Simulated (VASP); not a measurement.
# TbSiPOs2 (a cell with a defect) in VASP: single point with PBE

Aim: the single point of TbSiPOs2 (a cell with a defect) with PBE.

Program: VASP 6.6.1. These are calculated values, not measurements. Logs are shortened: lines on timing, memory, paths and dates and some standing lists are left out, and cuts for length are marked.

### Step 1. The crystal as given

The cell holds a defect, 5 atoms: a = 4.362 Å, b = 4.303 Å, c = 5.849 Å, α = 68.35°, β = 66.68°, γ = 87.66°.

The cell was built by a generator and needn't be a form met in nature.

### Step 2. Single point, PBE, collinear spin, typed start

File INCAR:

```
  ALGO = Normal
  EDIFF = 1E-6
  ENCUT = 520
  GGA = PE
  ISIF = 2
  ISMEAR = -1
  ISPIN = 2
  LASPH = True
  LCHARG = False
  LMAXMIX = 6
  LORBIT = 11
  LREAL = False
  LWAVE = False
  MAGMOM = 5.8 0 0 0 0
  NBANDS = 34
  NELM = 150
  PREC = Accurate
  SIGMA = 0.1
```

File KPOINTS:

```
Automatic mesh
0
Gamma
  5 5 4
  0 0.5 0
```

File POSCAR:

```
TbSiPOs2
1.0
    0.0885600000      4.3609620000     -0.0206890000
    4.3019700000      0.0885600000      0.0359230000
    2.1540440000      2.2485010000     -4.9518520000
Tb Os P Si
1 2 1 1
Direct
    0.9938040000      0.9869830000      0.0825230000
    0.7520750000      0.2494220000      0.4681230000
    0.2756160000      0.8002890000      0.4967720000
    0.3496070000      0.3500570000      0.2837130000
    0.6662160000      0.6536960000      0.7924820000
```

Potentials or basis: VASP PAW PBE potentials, release 64 (Tb, Os, P, Si).

Command:

```sh
> cat potpaw_PBE.64/Tb/POTCAR potpaw_PBE.64/Os/POTCAR potpaw_PBE.64/P/POTCAR potpaw_PBE.64/Si/POTCAR > POTCAR
> mpirun -np 1 vasp_std > vasp.out
```

OUTCAR:

```text
EDIFF = 1E-6
   ENCUT = 520
   GGA = PE
   ISIF = 2
   ISMEAR = -1
   ISPIN = 2
   LASPH = True
   LORBIT = 11
   LREAL = False
   NELM = 150
   PREC = Accurate

 ion  position               nearest neighbor table
   1  0.994  0.987  0.083-   2 2.72   3 2.98   3 3.02   4 3.04   2 3.06   4 3.17   4 3.18   5 3.30
                             5 3.32   5 3.34
   2  0.752  0.249  0.468-   4 2.35   4 2.38   5 2.50   1 2.72   3 2.81   5 2.93   3 2.95   1 3.06
                             3 3.10
   3  0.276  0.800  0.497-   4 2.20   5 2.48   4 2.61   5 2.78   2 2.81   2 2.95   1 2.98   1 3.02
                             2 3.10
   4  0.350  0.350  0.284-   3 2.20   2 2.35   2 2.38   5 2.47   3 2.61   1 3.04   1 3.17   1 3.18

   5  0.666  0.654  0.792-   4 2.47   3 2.48   2 2.50   3 2.78   2 2.93   1 3.30   1 3.32   1 3.34

  LATTYP: Found a triclinic cell.
 ALAT       =     4.3030313985
 B/A-ratio  =     1.3945487942
 C/A-ratio  =     1.3653695862
 COS(alpha) =     0.0085313897
 COS(beta)  =     0.3953378236
 COS(gamma) =     0.6873954250

  Lattice vectors:

 A1 = (  -4.3019700000,  -0.0885600000,  -0.0359230000)
 A2 = (  -4.2134100000,   4.2724020000,  -0.0566120000)
 A3 = (  -2.2364860000,  -2.2010210000,  -4.9670860000)

Analysis of symmetry for initial positions (statically):
=====================================================================
 Subroutine PRICEL returns:
 Original cell was already a primitive cell.

 Routine SETGRP: Setting up the symmetry group for a
 triclinic supercell.

 Subroutine GETGRP returns: Found  1 space group operations
 (whereof  1 operations were pure point group operations)
 out of a pool of  2 trial point group operations.

The static configuration has the point symmetry C_1 .

Analysis of symmetry for dynamics (positions and initial velocities):
=====================================================================
 Subroutine PRICEL returns:
 Original cell was already a primitive cell.

 Routine SETGRP: Setting up the symmetry group for a
 triclinic supercell.

 Subroutine GETGRP returns: Found  1 space group operations
 (whereof  1 operations were pure point group operations)
 out of a pool of  2 trial point group operations.

The dynamic configuration has the point symmetry C_1 .

Analysis of structural, dynamic, and magnetic symmetry:
=====================================================================
 Subroutine PRICEL returns:
 Original cell was already a primitive cell.

 Routine SETGRP: Setting up the symmetry group for a
 triclinic supercell.

 Subroutine GETGRP returns: Found  1 space group operations
 (whereof  1 operations were pure point group operations)
 out of a pool of  2 trial point group operations.

The overall configuration has the point symmetry C_1 .

 Subroutine INISYM returns: Found  1 space group operations
 (whereof  1 operations are pure point group operations),
 and found     1 'primitive' translations

----------------------------------------------------------------------------------------

                                     Primitive cell

  volume of cell :      92.9956

  direct lattice vectors                    reciprocal lattice vectors
     0.088560000  4.360962000 -0.020689000    -0.005584229  0.229904337  0.101964165
     4.301970000  0.088560000  0.035923000     0.231713246 -0.004236446  0.098871064
     2.154044000  2.248501000 -4.951852000     0.001704285 -0.000991281 -0.201653400

  length of vectors
     4.361910186  4.303031398  5.849487202     0.251562872  0.251961234  0.201663038

  position of ions in fractional coordinates (direct lattice)
     0.993804000  0.986983000  0.082523000
     0.752075000  0.249422000  0.468123000
     0.275616000  0.800289000  0.496772000
     0.349607000  0.350057000  0.283713000
     0.666216000  0.653696000  0.792482000

  ion indices of the primitive-cell ions
   primitive index   ion index
                 1           1
                 2           2
                 3           3
                 4           4
                 5           5

----------------------------------------------------------------------------------------

 KPOINTS: Automatic mesh

Automatic generation of k-mesh.
 Grid dimensions read from file:
 generate k-points for:    5    5    4

 Generating k-lattice:

  Cartesian coordinates                     Fractional coordinates (reciprocal lattice)
    -0.001116846  0.045980867  0.020392833     0.200000000  0.000000000  0.000000000
     0.046342649 -0.000847289  0.019774213     0.000000000  0.200000000  0.000000000
     0.000426071 -0.000247820 -0.050413350    -0.000000000 -0.000000000  0.250000000

  Length of vectors
     0.050312574  0.050392247  0.050415760

  Shift w.r.t. Gamma in fractional coordinates (k-lattice)
     0.000000000  0.500000000  0.000000000

 Subroutine IBZKPT returns following result:
 ===========================================

 Found     51 irreducible k-points:

 Following reciprocal coordinates:
            Coordinates               Weight
 -0.000000  0.100000  0.000000      2.000000
  0.200000  0.100000 -0.000000      2.000000
  0.400000  0.100000  0.000000      2.000000
 -0.400000  0.100000  0.000000      2.000000
 -0.200000  0.100000 -0.000000      2.000000
  0.000000  0.300000 -0.000000      2.000000
[... 16 lines left out ...]
 -0.200000  0.300000  0.250000      2.000000
  0.000000  0.500000  0.250000      2.000000
 [... further k-points ...]
   k-points           NKPTS =     51   k-points in BZ     NKDIM =     51   number of bands    NBANDS=     34
   number of dos      NEDOS =    301   number of ions     NIONS =      5
   total plane-waves  NPLWV =  49152
   dimension x,y,z NGX =    32 NGY =   32 NGZ =   48
   dimension x,y,z NGXF=    64 NGYF=   64 NGZF=   96
   ions per type =               1   2   1   1
   NGX,Y,Z   is equivalent  to a cutoff of  12.20, 12.36, 13.64 a.u.
   NGXF,Y,Z  is equivalent  to a cutoff of  24.39, 24.73, 27.28 a.u.
 SYSTEM =  unknown system
   PREC   = accura    normal or accurate (medium, high low for compatibility)
   ISTART =      0    job   : 0-new  1-cont  2-samecut
   ICHARG =      2    charge: 1-file 2-atom 10-const
   ISPIN  =      2    spin polarized calculation?
   LNONCOLLINEAR =      F non collinear calculations
   LSORBIT =      F    spin-orbit coupling
   LASPH  =      T    aspherical Exc in radial PAW
   ENCUT  =  520.0 eV  38.22 Ry    6.18 a.u.   8.11  8.00 10.88*2*pi/ulx,y,z
   NELM   =    150;   NELMIN=  2; NELMDL= -5     # of ELM steps
   EDIFF  = 0.1E-05   stopping-criterion for ELM
   LREAL  =      F    real-space projection
   EDIFFG = 0.1E-04   stopping-criterion for IOM
   NSW    =      0    number of steps for IOM
   IBRION =     -1    ionic relax: 0-MD 1-quasi-New 2-CG
   NFREE  =      0    steps in history (QN), initial steepest desc. (CG)
   ISIF   =      2    stress and relaxation
   ISYM   =      2    0-nonsym 1-usesym 2-fastsym
   POTIM  = 0.5000    time-step for ionic-motion
   TEBEG  =    0.0;   TEEND  =   0.0 temperature during run
   PSTRESS=    0.0 pullay stress
   NELECT =      44.0000    total number of electrons
   NUPDOWN=      -1.0000    fix difference up-down
   EMIN   =  10.00;   EMAX   =-10.00  energy-range for DOS
   EFERMI =   0.00;   METHOD = LEGACY
   ISMEAR =    -1;   SIGMA  =   0.10  broadening in eV -4-tet -1-fermi 0-gaus
   EFERMI_NEDOS =   21; number of points for ismear=-14 and -15
   IALGO  =     38    algorithm
   IMIX   =      4    mixing-type and parameters
     AMIX     =   0.40;   BMIX     =  1.00
     AMIX_MAG =   1.60;   BMIX_MAG =  1.00
  volume/ion in A,a.u.               =      18.60       125.51
  Fermi-wavevector in a.u.,A,eV,Ry     =   1.275670  2.410666 22.141209  1.627333
  Thomas-Fermi vector in A             =   2.408369
   LORBIT       =     11    0 simple, 1 ext, 2 COOP (PROOUT), +10 PAW based schemes
   GGA     = PE    functional components
   LHFCALC =     F    Hartree Fock is set to
   AEXX    =    0.0000 exact exchange contribution
   IVDW    =     0    specifies the selected vdW correction
   LEPSILON=     F    determine dielectric tensor
   LRPA    =     F    only Hartree local field effects (RPA)
 spin polarized calculation
  energy-cutoff  :      520.00
  volume of cell :       93.00
 maximum number of plane-waves:      2521
   NGX = 17   NGY = 15   NGZ = 21

 number of electron      43.9999998 magnetization       5.9419640

 Free energy of the ion-electron system (eV)
  ---------------------------------------------------
  ext. energy  EPLUGINS =         0.00000000
  ---------------------------------------------------
  free energy    TOTEN  =       -44.72562056 eV

  energy without entropy =      -44.51605927  energy(sigma->0) =      -44.62083991

 E-fermi :   6.3843     XC(G=0): -11.4658

 val. band max:        6.3778744490   @ k =   0.0000   0.5000   0.0000
 cond. band min:       6.3932331446   @ k =  -0.2000   0.1000  -0.0000
 fundamental gap:      0.0153586955
 Fermi energy:         6.3842538628

 spin component 1

 k-point     1 :      -0.0000    0.1000    0.0000
  band No.  band energies     occupation
      1     -39.6125      1.00000
      2     -16.2711      1.00000
      3     -16.2132      1.00000
      4     -16.1784      1.00000
      5      -6.3201      1.00000
      6      -2.0595      1.00000
[... 26 lines left out ...]
     33      10.6780      0.00000
     34      11.8966      0.00000

 k-point     2 :       0.2000    0.1000   -0.0000
  band No.  band energies     occupation
      1     -39.6119      1.00000
      2     -16.2703      1.00000
      3     -16.2269      1.00000
      4     -16.1848      1.00000
      5      -6.0403      1.00000
      6      -2.1461      1.00000
[... 26 lines left out ...]
     33      10.9903      0.00000
     34      11.6132      0.00000
[... 775 lines left out ...]
     33      11.1623      0.00000
     34      11.7824      0.00000

 k-point    24 :       0.0000    0.5000    0.2500
  band No.  band energies     occupation
      1     -39.6108      1.00000
      2     -16.3062      1.00000
      3     -16.2278      1.00000
      4     -16.1825      1.00000
      5      -5.6150      1.00000
      6      -2.0374      1.00000
[... 26 lines left out ...]
     33      11.0194      0.00000
     34      11.6361      0.00000

 [... further k-points ...]

 spin component 2

 k-point     1 :      -0.0000    0.1000    0.0000
  band No.  band energies     occupation
      1     -37.0314      1.00000
      2     -14.4408      1.00000
      3     -14.4083      1.00000
      4     -14.3682      1.00000
      5      -6.3007      1.00000
      6      -2.0432      1.00000
[... 26 lines left out ...]
     33      10.8384      0.00000
     34      12.2965      0.00000

 k-point     2 :       0.2000    0.1000   -0.0000
  band No.  band energies     occupation
      1     -37.0307      1.00000
      2     -14.4441      1.00000
      3     -14.4290      1.00000
      4     -14.3710      1.00000
      5      -6.0165      1.00000
      6      -2.1286      1.00000
[... 26 lines left out ...]
     33      11.4465      0.00000
     34      11.8926      0.00000
[... 775 lines left out ...]
     33      11.6452      0.00000
     34      12.1310      0.00000

 k-point    24 :       0.0000    0.5000    0.2500
  band No.  band energies     occupation
      1     -37.0292      1.00000
      2     -14.5061      1.00000
      3     -14.4092      1.00000
      4     -14.3765      1.00000
      5      -5.5815      1.00000
      6      -2.0199      1.00000
[... 26 lines left out ...]
     33      11.3397      0.00000
     34      11.8256      0.00000

 [... further k-points ...]

------------------------ aborting loop because EDIFF is reached ----------------------------------------

  FORCE on cell =-STRESS in cart. coord.  units (eV):
  Direction    XX          YY          ZZ          XY          YZ          ZX
  --------------------------------------------------------------------------------------
  -------------------------------------------------------------------------------------
  Total       -4.4555571     -7.3412559     -2.7979986     -0.6325228      0.4994203      0.8534569
  in kB      -76.7626672   -126.4789951    -48.2053822    -10.8974338      8.6042736     14.7038013
  external PRESSURE =     -83.8156815 kB  Pullay stress =       0.0000000 kB

 VOLUME and BASIS-vectors are now :
 -----------------------------------------------------------------------------
  energy-cutoff  :      520.00
  volume of cell :       93.00
      direct lattice vectors                 reciprocal lattice vectors
     0.088560000  4.360962000 -0.020689000    -0.005584229  0.229904337  0.101964165
     4.301970000  0.088560000  0.035923000     0.231713246 -0.004236446  0.098871064
     2.154044000  2.248501000 -4.951852000     0.001704285 -0.000991281 -0.201653400

 POSITION                                       TOTAL-FORCE (eV/Angst)
 -----------------------------------------------------------------------------------
      4.51174      4.60690     -0.39375        -0.740402      0.057602      2.150546
      2.14797      4.35443     -2.32468         2.055190      0.695261     -2.668034
      4.53730      2.38982     -2.43689        -3.092593     -0.055455     -2.118158
      2.14803      2.19355     -1.39956         2.340120      0.231250      1.046130
      4.57822      4.74513     -3.91455        -0.562314     -0.928658      1.589516
 -----------------------------------------------------------------------------------
    total drift:                               -0.000001     -0.000388      0.000297

  FREE ENERGIE OF THE ION-ELECTRON SYSTEM (eV)
  ---------------------------------------------------
  free  energy   TOTEN  =       -44.7256205592 eV

  energy  without entropy=      -44.5160592665  energy(sigma->0) =      -44.62083991

 total charge

# of ion       s       p       d       f       tot
--------------------------------------------------
    1        2.046   5.642   0.516   8.099  16.303
    2        0.586   0.550   6.186   0.000   7.322
    3        0.580   0.561   6.177   0.000   7.318
    4        0.994   1.439   0.000   0.000   2.434
    5        0.759   0.792   0.000   0.000   1.551
--------------------------------------------------
tot          4.966   8.984  12.879   8.099  34.928

 magnetization (x)

# of ion       s       p       d       f       tot
--------------------------------------------------
    1       -0.002  -0.056   0.054   5.730   5.726
    2       -0.002  -0.002   0.043   0.000   0.040
    3       -0.001  -0.003   0.038   0.000   0.034
    4       -0.001  -0.002   0.000   0.000  -0.003
    5       -0.001  -0.006   0.000   0.000  -0.007
--------------------------------------------------
tot         -0.006  -0.068   0.135   5.730   5.790
```

Run time: 18 min. Hardware: 1 thread of AMD EPYC 9R45 (Zen 5), shared host; peak memory 0.43 GiB.

What came out:

```yaml
Free_energy: -44.7256 eV
Pressure: -8.4 GPa
Largest_force: 3.749 eV/Å
Band_gap_on_the_k_mesh: none (metal or under the smearing width)
Net_moment: 5.94 μB per cell
Site_moments: Tb +5.73; Os +0.04, +0.03; P -0.00; Si -0.01 μB
Valence_electrons_inside_the_program's_atomic_spheres: Tb 16.30; Os 7.32; P 2.43; Si 1.55
```

Forces in eV/Å, atoms in the order of the input:
```
Tb  -0.740  0.058  2.151
Os   2.055  0.695 -2.668
Os  -3.093 -0.055 -2.118
P    2.340  0.231  1.046
Si  -0.562 -0.929  1.590
```

Levels at points of the mesh, in eV from the Fermi level:
Spin up:
```
           k point  band 22  band 23  band 24  band 25  band 26  band 27  band 28  band 29
(0.00, 0.50, 0.00)    -1.93    -1.74    -1.18    -0.33     0.64     1.76     2.09     2.89
(0.00, 0.50, 0.50)    -1.96    -1.68    -0.98    -0.60     0.84     1.84     1.93     2.50
```
Spin down:
```csv
k point,band 15,band 16,band 17,band 18,band 19,band 20,band 21,band 22,band 23,band 24
"(0.00, 0.50, 0.00)",-1.95,-1.80,-1.29,-0.28,-0.01,0.10,0.20,0.45,0.52,0.61
"(0.00, 0.50, 0.50)",-1.96,-1.67,-1.05,-0.64,-0.05,0.07,0.14,0.46,0.59,0.62
```

Caveat: the magnetic or orbital state may not be the lowest; without U or exact exchange the f levels are misplaced, which can close gaps and shift moments and volumes.
